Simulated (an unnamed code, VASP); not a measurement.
# CdBr2 in two plane-wave programs

Aim: how closely do two programs agree when they are given the same cell, functional and k mesh? The cell is generated by rule, not measured, and may not be a known phase. The cell is taken from a series of runs on this material, whose earlier steps may have relaxed, scaled, displaced or heated it; both programs get it as it stands.

Calculated with the unnamed code; plane waves, with VASP 6.6.1 beside it; PBEsol.

The structure was built from a prototype and need not be the compound's stable phase.

## 1. The structure

It takes space group Fm-3m (No. 225, cubic). Conventional cell: a = 6.922 Å, b = 6.922 Å, c = 6.922 Å, α = 90.00°, β = 90.00°, γ = 90.00°. Nearest to Cd lie 8 Br at 3.00 Å. Br has 4 Cd at 3.00 Å nearest. Farther neighbours and most contacts between anions are not listed.

Coordinates:

```cif
data_structure
_symmetry_space_group_name_H-M 'Fm-3m'
_symmetry_Int_Tables_number 225
_cell_length_a 6.9220
_cell_length_b 6.9220
_cell_length_c 6.9220
_cell_angle_alpha 90.000
_cell_angle_beta 90.000
_cell_angle_gamma 90.000
_cell_volume 331.66
loop_
_atom_site_label
_atom_site_type_symbol
_atom_site_symmetry_multiplicity
_atom_site_Wyckoff_symbol
_atom_site_fract_x
_atom_site_fract_y
_atom_site_fract_z
_atom_site_occupancy
Cd1 Cd 4 a 0.00000 0.00000 0.00000 1
Br1 Br 8 c 0.25000 0.75000 0.75000 1
```

## 2. VASP: relaxation of cell and atoms, PBEsol

The relaxed volume is the usual yardstick between codes: in a stiff, nearly cubic crystal its relative difference is about their pressure difference at one cell divided by the bulk modulus.

Lines of VASP's logs that name or quote its potential files are left out.

Contents of INCAR:

```
SYSTEM = CdBr2
PREC = Accurate ; ENCUT = 600
EDIFF = 1E-7 ; ISMEAR = 0
SIGMA = 0.01 ; LREAL = .False.
LASPH = .True. ; NELM = 60
ALGO = Normal ; ISIF = 3
LWAVE = .False. ; LCHARG = .False.
GGA = PS ; IBRION = 2
NSW = 100 ; EDIFFG = -0.005
```

Contents of POSCAR:

```
CdBr2
1.0
    0.0000000000      3.4609800000      3.4609800000
    3.4609800000      0.0000000000      3.4609800000
    3.4609800000      3.4609800000      0.0000000000
Cd Br
1 2
Direct
    0.0000000000      0.0000000000      0.0000000000
    0.2500000000      0.2500000000      0.2500000000
    0.7500000000      0.7500000000      0.7500000000
```

Contents of KPOINTS:

```
regular mesh
0
Gamma
  8 8 8
  0 0 0
```

The projector-augmented-wave data sets are Cd and Br (PBE family, release 64).

Started as:

```sh
mpirun -np 1 vasp_std > vasp.out
```

Numbers of over 12 decimals in the logs are rounded to 6 here.

Log:

```text
[banner, memory and clock lines left out]
POSCAR found type information on POSCAR CdBr
 POSCAR found :  2 types and       3 ions
|                                                                             |
|                                                                             |
|     You enforced a specific xc type in the INCAR file but a different       |
|     [... a line on the potential file left out ...]
|     I HOPE YOU KNOW WHAT YOU ARE DOING!                                     |
|                                                                             |

 LDA part: xc-table for (Slater+PW92), standard interpolation
 POSCAR, INCAR and KPOINTS ok, starting setup
 FFT: planning ... GRIDC
 FFT: planning ... GRID_SOFT
 FFT: planning ... GRID
 WAVECAR not read
 entering main loop
N       E                     dE             d eps       ncg     rms          rms(c)
DAV:   1     0.194856165108E+03    0.19486E+03   -0.13546E+04   986   0.153E+03
DAV:   2     0.554476004236E+01   -0.18931E+03   -0.18462E+03  1200   0.320E+02
DAV:   3    -0.709094188095E+01   -0.12636E+02   -0.12601E+02  1054   0.825E+01
DAV:   4    -0.724383861096E+01   -0.15290E+00   -0.15284E+00  1270   0.872E+00
DAV:   5    -0.724462539053E+01   -0.78678E-03   -0.78672E-03  1148   0.593E-01    0.650E+00
DAV:   6    -0.664443430608E+01    0.60019E+00   -0.11532E+00  1139   0.128E+01    0.496E+00
DAV:   7    -0.658393611057E+01    0.60498E-01   -0.30809E-01  1170   0.399E+00    0.241E+00
DAV:   8    -0.658083468052E+01    0.31014E-02   -0.39249E-02  1231   0.242E+00    0.441E-01
DAV:   9    -0.658046744898E+01    0.36723E-03   -0.82103E-03  1180   0.106E+00    0.147E-01
DAV:  10    -0.658024168250E+01    0.22577E-03   -0.10498E-03  1061   0.369E-01    0.392E-02
DAV:  11    -0.658024800129E+01   -0.63188E-05   -0.16314E-04  1025   0.131E-01    0.296E-02
DAV:  12    -0.658024499882E+01    0.30025E-05   -0.29289E-05  1241   0.528E-02    0.463E-03
DAV:  13    -0.658024502477E+01   -0.25951E-07   -0.90313E-07  1138   0.857E-03
   1 F= -.65802450E+01 E0= -.65802450E+01  d E =-.658025E+01
       N       E                     dE             d eps       ncg     rms          rms(c)
DAV:   1    -0.671434853942E+01   -0.13410E+00   -0.29204E+00  1080   0.172E+01    0.235E+00
DAV:   2    -0.660230468034E+01    0.11204E+00   -0.26938E-01  1033   0.617E+00    0.792E-01
DAV:   3    -0.658710878264E+01    0.15196E-01   -0.49626E-02  1042   0.191E+00    0.642E-01
DAV:   4    -0.658624326730E+01    0.86552E-03   -0.16575E-03  1004   0.393E-01    0.175E-01
DAV:   5    -0.658616235794E+01    0.80909E-04   -0.30041E-04  1092   0.190E-01    0.633E-02
DAV:   6    -0.658617318418E+01   -0.10826E-04   -0.42571E-05  1174   0.657E-02    0.197E-02
DAV:   7    -0.658617459114E+01   -0.14070E-05   -0.39439E-06  1179   0.178E-02    0.568E-03
DAV:   8    -0.658617483927E+01   -0.24813E-06   -0.12432E-07   795   0.485E-03    0.155E-03
DAV:   9    -0.658617506512E+01   -0.22585E-06   -0.31313E-07   965   0.302E-03    0.198E-04
DAV:  10    -0.658617507090E+01   -0.57798E-08   -0.59610E-09   834   0.777E-04
   2 F= -.65861751E+01 E0= -.65861751E+01  d E =-.593005E-02
       N       E                     dE             d eps       ncg     rms          rms(c)
DAV:   1    -0.658735318504E+01   -0.11781E-02   -0.25531E-02  1066   0.163E+00    0.229E-01
DAV:   2    -0.658639231663E+01    0.96087E-03   -0.22470E-03  1024   0.557E-01    0.783E-02
DAV:   3    -0.658625631442E+01    0.13600E-03   -0.41040E-04  1058   0.178E-01    0.657E-02
DAV:   4    -0.658624399506E+01    0.12319E-04   -0.15477E-05  1003   0.344E-02    0.179E-02
DAV:   5    -0.658624197198E+01    0.20231E-05   -0.30107E-06  1091   0.186E-02    0.464E-03
DAV:   6    -0.658624184192E+01    0.13006E-06   -0.33576E-07  1149   0.594E-03    0.202E-03
DAV:   7    -0.658624195569E+01   -0.11377E-06   -0.32390E-08   879   0.123E-03    0.908E-04
DAV:   8    -0.658624191823E+01    0.37461E-07   -0.13010E-09   499   0.380E-04
   3 F= -.65862419E+01 E0= -.65862419E+01  d E =-.599689E-02
[... lines that VASP prints between these steps are left out, but for these:]
 reached required accuracy - stopping structural energy minimisation
```

Hardware: 1 MPI rank of an x86-64 processor (model not recorded), shared host.

OUTCAR, selected parts (step 2):

```text
 ion  position               nearest neighbor table
   1  0.000  0.000  0.000-   3 3.00   3 3.00   3 3.00   2 3.00   3 3.00   2 3.00   2 3.00   2 3.00

   2  0.250  0.250  0.250-   1 3.00   1 3.00   1 3.00   1 3.00
   3  0.750  0.750  0.750-   1 3.00   1 3.00   1 3.00   1 3.00

----------------------------------------------------------------------------------------

  volume of cell :      82.9139

  direct lattice vectors                    reciprocal lattice vectors
     0.000000000  3.460980000  3.460980000    -0.144467752  0.144467752  0.144467752
     3.460980000  0.000000000  3.460980000     0.144467752 -0.144467752  0.144467752
     3.460980000  3.460980000  0.000000000     0.144467752  0.144467752 -0.144467752

 Following reciprocal coordinates:
            Coordinates               Weight
  0.000000  0.000000  0.000000      1.000000
  0.125000  0.000000  0.000000      8.000000
  0.250000  0.000000  0.000000      8.000000
  0.375000  0.000000  0.000000      8.000000
  0.500000  0.000000  0.000000      4.000000
  0.125000  0.125000  0.000000      6.000000
  0.250000  0.125000  0.000000     24.000000
  0.375000  0.125000  0.000000     24.000000
  0.500000  0.125000  0.000000     24.000000
 -0.375000  0.125000  0.000000     24.000000
 -0.250000  0.125000  0.000000     24.000000
 -0.125000  0.125000  0.000000     12.000000
  0.250000  0.250000  0.000000      6.000000
  0.375000  0.250000  0.000000     24.000000
  0.500000  0.250000  0.000000     24.000000
 -0.375000  0.250000  0.000000     24.000000
 -0.250000  0.250000  0.000000     12.000000
  0.375000  0.375000  0.000000      6.000000
  0.500000  0.375000  0.000000     24.000000
 -0.375000  0.375000  0.000000     12.000000
  0.500000  0.500000  0.000000      3.000000
  0.375000  0.250000  0.125000     24.000000
  0.500000  0.250000  0.125000     48.000000
 -0.375000  0.250000  0.125000     24.000000
 [... further k-points ...]
[...]
6      -6.5682      2.00000
      7      -6.5449      2.00000
      8      -2.5266      2.00000
      9      -1.9956      2.00000
     10      -1.9956      2.00000
     11      -0.2217      2.00000
     12       0.5247      2.00000
     13       0.5247      2.00000
     14       2.8179      0.00000
     15       5.2363      0.00000
     16       7.3912      0.00000
     17       7.3912      0.00000

 k-point    14 :       0.3750    0.2500    0.0000
  band No.  band energies     occupation
      1     -13.2209      2.00000
      2     -12.5438      2.00000
      3      -6.6994      2.00000
      4      -6.6924      2.00000
      5      -6.5966      2.00000
      6      -6.5413      2.00000
      7      -6.4930      2.00000
      8      -3.1335      2.00000
      9      -2.1814      2.00000
     10      -2.1754      2.00000
     11       0.1693      2.00000
     12       0.3696      2.00000
     13       0.5447      2.00000
     14       3.1130      0.00000
     15       5.7868      0.00000
     16       8.1378      0.00000
     17       8.1841      0.00000

 k-point    15 :       0.5000    0.2500    0.0000
  band No.  band energies     occupation
      1     -13.0333      2.00000
      2     -12.7202      2.00000
      3      -6.6845      2.00000
      4      -6.6568      2.00000
      5      -6.5815      2.00000
      6      -6.5448      2.00000
      7      -6.4750      2.00000
      8      -3.4827      2.00000
      9      -2.2248      2.00000
     10      -2.1471      2.00000
     11      -0.1219      2.00000
     12       0.3512      2.00000
     13       0.5100      2.00000
     14       3.5083      0.00000
     15       6.8831      0.00000
     16       8.4240      0.00000
     17       8.5565      0.00000

 k-point    16 :      -0.3750    0.2500    0.0000
  band No.  band energies     occupation
      1     -12.9248      2.00000
      2     -12.8335      2.00000
      3      -6.6883      2.00000
      4      -6.6460      2.00000
      5      -6.5587      2.00000
      6      -6.5497      2.00000
      7      -6.5035      2.00000
      8      -3.4990      2.00000
      9      -2.0908      2.00000
     10      -1.8965      2.00000
     11      -0.6584      2.00000
     12       0.0344      2.00000
     13       0.7438      2.00000
     14       3.7584      0.00000
     15       7.8292      0.00000
     16       7.9802      0.00000
     17       8.1517      0.00000

 [... further k-points ...]

------------------------ aborting loop because EDIFF is reached ----------------------------------------

  FORCE on cell =-STRESS in cart. coord.  units (eV):
  Direction    XX          YY          ZZ          XY          YZ          ZX
  --------------------------------------------------------------------------------------
  augment    18.92086    18.92086    18.92086     0.00000     0.00000     0.00000
  -------------------------------------------------------------------------------------
  Total        0.0006368      0.0006368      0.0006368     -0.0000000     -0.0000000      0.0000000
  in kB        0.0125897      0.0125897      0.0125897     -0.0000000     -0.0000000      0.0000000
  external PRESSURE =       0.0125897 kB  Pullay stress =       0.0000000 kB

 VOLUME and BASIS-vectors are now :
 -----------------------------------------------------------------------------
  energy-cutoff  :      600.00
  volume of cell :       81.05
      direct lattice vectors                 reciprocal lattice vectors
     0.000000000  3.434795291  3.434795291    -0.145569083  0.145569083  0.145569083
     3.434795291  0.000000000  3.434795291     0.145569083 -0.145569083  0.145569083
     3.434795291  3.434795291 -0.000000000     0.145569083  0.145569083 -0.145569083

 POSITION                                       TOTAL-FORCE (eV/Angst)
 -----------------------------------------------------------------------------------
      0.00000      0.00000      0.00000         0.000000     -0.000000      0.000000
      1.71740      1.71740      1.71740        -0.000000     -0.000000     -0.000000
      5.15219      5.15219      5.15219         0.000000      0.000000     -0.000000
 -----------------------------------------------------------------------------------
    total drift:                               -0.000000      0.000000      0.000000

  FREE ENERGIE OF THE ION-ELECTRON SYSTEM (eV)
  ---------------------------------------------------
  free  energy   TOTEN  =        -6.5862419182 eV

  energy  without entropy=       -6.5862419182  energy(sigma->0) =       -6.58624192

 reached required accuracy - stopping structural energy minimisation

[... 8 further parts left out ...]
```

CONTCAR:

```
CdBr2
   1.00000000000000
     0.0000000000000000    3.4347952913769859    3.4347952913769859
     3.4347952913769859    0.0000000000000000    3.4347952913769859
     3.4347952913769859    3.4347952913769859   -0.0000000000000000
  Cd              Br
     1     2
Direct
     0.0000000000000000    0.0000000000000000    0.0000000000000000
     0.2500000000000000    0.2500000000000000    0.2500000000000000
     0.7500000000000000    0.7500000000000000    0.7500000000000000
```

[end of part 1 of 2]

[Lines on the potential files, build, host, timing and source positions are cut from VASP's logs without a mark.]

[Logs are printed without paths, hosts, clocks, repeated set-up lines and the standing remarks that a program may print on its own settings, such as how far it seeks lower states.]

[Hosts, paths, dates, database ids (printed as entryN), source tags and the programs' standing remarks are cut or masked in the printed files.]

[VASP runs that did not converge can be left out without a line of their own.]
